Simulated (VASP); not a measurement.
All values below come from MS2 meta-GGA, VASP's PBE PAW potentials (set 64) (plane waves; VASP).

VASP ran on this input.

KPOINTS:
```
Automatic mesh
0
Gamma
10 10 10
0 0 0
```

INCAR:
```
ENCUT  =  520   ! plane-wave cut-off (eV)
NELM  =  100
LORBIT  =  11
LCHARG  =  .FALSE.
EDIFF  =  1E-7
LMAXMIX  =  6
PREC  =  Accurate
METAGGA  =  MS2
ISIF  =  2   ! forces and stress, cell fixed
NEDOS  =  601   ! DOS grid
LMIXTAU  =  .TRUE.
LASPH  =  .TRUE.   ! aspherical one-centre terms
ALGO  =  Normal   ! blocked Davidson
ISMEAR  =  -5   ! tetrahedra, Bloechl
LWAVE  =  .FALSE.
SYSTEM  =  EuO
LREAL  =  .FALSE.   ! projection in real space or not
```

POSCAR:
```
EuO
1
    0.0000000000     2.4493967328     2.4493967328
    2.4493967328     0.0000000000     2.4493967328
    2.4493967328     2.4493967328     0.0000000000
Eu O
1 1
Direct
  0.0000000000   0.0000000000   0.0000000000
  0.5000000000   0.5000000000   0.5000000000
```

**KPOINTS_OPT**
```
k-points along high-symmetry lines
10
Line-mode
Reciprocal
  0.000000   0.000000   0.000000 ! GAMMA
  0.500000   0.000000   0.500000 ! X

  0.500000   0.000000   0.500000 ! X
  0.625000   0.250000   0.625000 ! U

  0.375000   0.375000   0.750000 ! K
  0.000000   0.000000   0.000000 ! GAMMA

  0.000000   0.000000   0.000000 ! GAMMA
  0.500000   0.500000   0.500000 ! L

  0.500000   0.500000   0.500000 ! L
  0.500000   0.250000   0.750000 ! W

  0.500000   0.250000   0.750000 ! W
  0.500000   0.000000   0.500000 ! X
```

POTCAR, in this order: Eu_2 O (PBE.64 set). Program: vasp_std.

Output

OSZICAR:
```
       N       E                     dE             d eps       ncg     rms          rms(c)
DAV:   1     0.110993629092E+03    0.11099E+03   -0.66109E+03  1042   0.131E+03
DAV:   2     0.167222571067E+01   -0.10932E+03   -0.10433E+03  1453   0.356E+02
DAV:   3    -0.845274525824E+01   -0.10125E+02   -0.98466E+01  1600   0.107E+02
DAV:   4    -0.863397103089E+01   -0.18123E+00   -0.18045E+00  1723   0.138E+01
DAV:   5    -0.863555426250E+01   -0.15832E-02   -0.15828E-02  1549   0.920E-01    0.197E+01
DAV:   6    -0.189838158276E+01    0.67372E+01   -0.19144E+01  1633   0.396E+01    0.202E+01
DAV:   7    -0.374755974797E+01   -0.18492E+01   -0.18834E+00  1454   0.139E+01    0.105E+01
DAV:   8    -0.404982498422E+01   -0.30227E+00   -0.50662E-01  1557   0.113E+01    0.168E+00
DAV:   9    -0.371645461310E+01    0.33337E+00   -0.35587E-01  1545   0.965E+00    0.701E-01
DAV:  10    -0.352399642080E+01    0.19246E+00   -0.22325E-01  1114   0.721E+00    0.220E-01
DAV:  11    -0.371006561511E+01   -0.18607E+00   -0.12344E-01  1088   0.496E+00    0.312E-01
DAV:  12    -0.371127613199E+01   -0.12105E-02   -0.50921E-03  1245   0.941E-01    0.101E-01
DAV:  13    -0.371082851931E+01    0.44761E-03   -0.44993E-04  1427   0.284E-01    0.380E-02
DAV:  14    -0.371086478146E+01   -0.36262E-04   -0.27340E-04  1671   0.176E-01    0.882E-02
DAV:  15    -0.371088191441E+01   -0.17133E-04   -0.19490E-04  1643   0.145E-01    0.647E-03
DAV:  16    -0.371085935178E+01    0.22563E-04   -0.20899E-05  1251   0.654E-02    0.709E-03
DAV:  17    -0.371086552435E+01   -0.61726E-05   -0.10173E-06  1431   0.156E-02    0.464E-03
DAV:  18    -0.371086605390E+01   -0.52955E-06   -0.31477E-06  1339   0.272E-02    0.113E-03
DAV:  19    -0.371086670922E+01   -0.65532E-06   -0.19425E-07  1013   0.687E-03    0.121E-03
DAV:  20    -0.371086610212E+01    0.60709E-06   -0.10614E-07   634   0.421E-03    0.192E-04
DAV:  21    -0.371086644158E+01   -0.33946E-06   -0.32730E-08   580   0.379E-03    0.228E-04
DAV:  22    -0.371086641148E+01    0.30095E-07   -0.11899E-08   571   0.199E-03
   1 F= -.37108664E+01 E0= -.37108664E+01  d E =0.000000E+00
       N       E                     dE             ncg
       N       E                     dE             ncg
```

### OUTCAR
```
------------------------ aborting loop because EDIFF is reached ----------------------------------------
  FORCE on cell =-STRESS in cart. coord.  units (eV):
  Direction    XX          YY          ZZ          XY          YZ          ZX
  --------------------------------------------------------------------------------------
  Total        0.0099028      0.0099028      0.0099028      0.0000000     -0.0000000      0.0000000
  in kB        0.5398368      0.5398368      0.5398368      0.0000000     -0.0000000      0.0000000
  external PRESSURE =       0.5398368 kB  Pullay stress =       0.0000000 kB
  volume of cell :       29.39
      direct lattice vectors                 reciprocal lattice vectors
     0.000000000  2.449396733  2.449396733    -0.204131896  0.204131896  0.204131896
     2.449396733  0.000000000  2.449396733     0.204131896 -0.204131896  0.204131896
     2.449396733  2.449396733  0.000000000     0.204131896  0.204131896 -0.204131896
 POSITION                                       TOTAL-FORCE (eV/Angst)
 -----------------------------------------------------------------------------------
      0.00000      0.00000      0.00000         0.000000      0.000000      0.000000
      2.44940      2.44940      2.44940        -0.000000     -0.000000     -0.000000
 -----------------------------------------------------------------------------------
    total drift:                                0.000000      0.000000      0.000000
  FREE ENERGIE OF THE ION-ELECTRON SYSTEM (eV)
  ---------------------------------------------------
  free  energy   TOTEN  =        -3.7108664115 eV

  energy  without entropy=       -3.7108664115  energy(sigma->0) =       -3.71086641

 total charge

# of ion       s       p       d       tot
------------------------------------------
    1        0.337   6.986   1.065   8.388
    2        1.586   3.474   0.000   5.059
--------------------------------------------------
tot          1.923  10.460   1.065  13.448
```
(Selected blocks of OUTCAR.)

### OUTCAR
```
 val. band max:        1.5448240046   @ k =   0.5000   0.5000   0.0000

 cond. band min:       4.2026091093   @ k =   0.5000   0.5000   0.0000


 Fermi energy:         1.5717648979

 k-point     1 :       0.0000    0.0000    0.0000
  band No.  band energies     occupation
      1     -15.2519      2.00000
      2     -12.4284      2.00000
      3     -12.4284      2.00000
      4     -12.4284      2.00000
      5       1.4341      2.00000
      6       1.4342      2.00000
      7       1.4342      2.00000
      8       6.4580      0.00000
      9       7.7111      0.00000
     10       7.7111      0.00000
     11       7.7111      0.00000

 k-point     2 :       0.1000    0.0000    0.0000
  band No.  band energies     occupation
      1     -15.4599      2.00000
      2     -12.4407      2.00000
      3     -12.4407      2.00000
      4     -12.2762      2.00000
      5       1.0597      2.00000
      6       1.2356      2.00000
      7       1.2356      2.00000
      8       7.0215      0.00000
      9       7.6171      0.00000
     10       7.9621      0.00000
     11       7.9621      0.00000

 k-point     3 :       0.2000    0.0000    0.0000
  band No.  band energies     occupation
      1     -15.9234      2.00000
      2     -12.4724      2.00000
      3     -12.4724      2.00000
      4     -11.9556      2.00000
      5       0.2667      2.00000
      6       0.7685      2.00000
      7       0.7685      2.00000
      8       7.5774      0.00000
      9       8.3688      0.00000
     10       8.6735      0.00000
     11       8.6735      0.00000

 k-point     4 :       0.3000    0.0000    0.0000
  band No.  band energies     occupation
      1     -16.4033      2.00000
      2     -12.5106      2.00000
      3     -12.5106      2.00000
      4     -11.6500      2.00000
      5      -0.5209      2.00000
      6       0.2680      2.00000
      7       0.2680      2.00000
      8       7.8521      0.00000
      9       9.7008      0.00000
...
```

The 4f electrons are frozen in the core of the lanthanide potential, so 4f levels, which can set the real gap, and their magnetism are missing.

The compound is EuO in the rock salt structure. It was relaxed first, which changed the volume by -13 %.
